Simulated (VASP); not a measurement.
VASP runs on Cu₃Au (L1_2) share one base input (PBE GGA, plane waves, VASP's PBE PAW potentials (set 64)) and change the settings named in each case.

### POSCAR
```
Cu3Au
7.50
  0.5000000000   0.0000000000   0.0000000000
  0.0000000000   0.5000000000   0.0000000000
  0.0000000000   0.0000000000   0.5000000000
Cu Au
3 1
Direct
  0.0000000000   0.5000000000   0.5000000000
  0.5000000000   0.0000000000   0.5000000000
  0.5000000000   0.5000000000   0.0000000000
  0.0000000000   0.0000000000   0.0000000000
```

KPOINTS:
```
kpoints
0
Gamma
  7 7 7
```

INCAR:
```
GGA=PE   # PBE
LCHARG=.False.
NELM=100   # most electronic steps
PREC=Accurate
ISIF=2   # forces and stress, cell fixed
LMAXMIX=6
LWAVE=.False.
LASPH=.True.
ENCUT=400
SYSTEM=Cu3Au
ISMEAR=1
SIGMA=0.1
ALGO=Normal
EDIFF=1E-6   # SCF stop (eV)
LREAL=.False.
```

POTCAR, in this order: Cu Au (PBE.64 set). Program: vasp_std.

```tsv
change	E(σ→0) (eV/atom)	pressure (GPa)	−TS (eV)
base run	-3.6423	3.43	-0.0025
LDAU = .TRUE., LDAUJ = 0 0, LDAUL = 2 -1, LDAUTYPE = 2, LDAUU = 1.0 0	-3.3777	2.94	-0.0031
LDAU = .TRUE., LDAUJ = 0 0, LDAUL = 2 -1, LDAUTYPE = 2, LDAUU = 2.0 0	-3.1245	2.40	-0.0033
LDAU = .TRUE., LDAUJ = 0 0, LDAUL = 2 -1, LDAUTYPE = 2, LDAUU = 3.0 0	-2.8826	2.05	-0.0029
LDAU = .TRUE., LDAUJ = 0 0, LDAUL = 2 -1, LDAUTYPE = 2, LDAUU = 4.0 0	-2.6522	1.73	-0.0025
LDAU = .TRUE., LDAUJ = 0 0, LDAUL = 2 -1, LDAUTYPE = 2, LDAUU = 5.0 0	-2.4333	1.26	-0.0020
LDAU = .TRUE., LDAUJ = 0 0, LDAUL = 2 -1, LDAUTYPE = 2, LDAUU = 6.0 0	-2.2261	1.12	-0.0020
LDAU = .TRUE., LDAUJ = 0 0, LDAUL = 2 -1, LDAUTYPE = 2, LDAUU = 8.0 0	-1.8459	…	-0.0017
LDAU = .TRUE., LDAUJ = 0 0, LDAUL = 2 -1, LDAUTYPE = 2, LDAUU = 5.0 0, LMAXMIX = 2	-2.4333	1.28	-0.0020
```

### Question
Complete the blank.

### Answer

- LDAU = .TRUE., LDAUJ = 0 0, LDAUL = 2 -1, LDAUTYPE = 2, LDAUU = 8.0 0, pressure (GPa): 0.60

Energies of different potentials or functionals have different zeros. Unless said otherwise, spin-orbit coupling is left out, though it shifts the bands of the heavy elements here.

Left out are runs that ran out of time, are held back, or changed the cell or the kind of run, fixed moments of cells without a moment, rows past the twelfth, gaps on odd meshes, pressures of charged cells and columns that move by less than the noise.

The compound is Cu3Au in the L1_2 structure. The cell was not relaxed at this level. With Methfessel–Paxton smearing (ISMEAR=1), −TS is a smearing term that depends on SIGMA and the k-mesh, not a physical entropy.
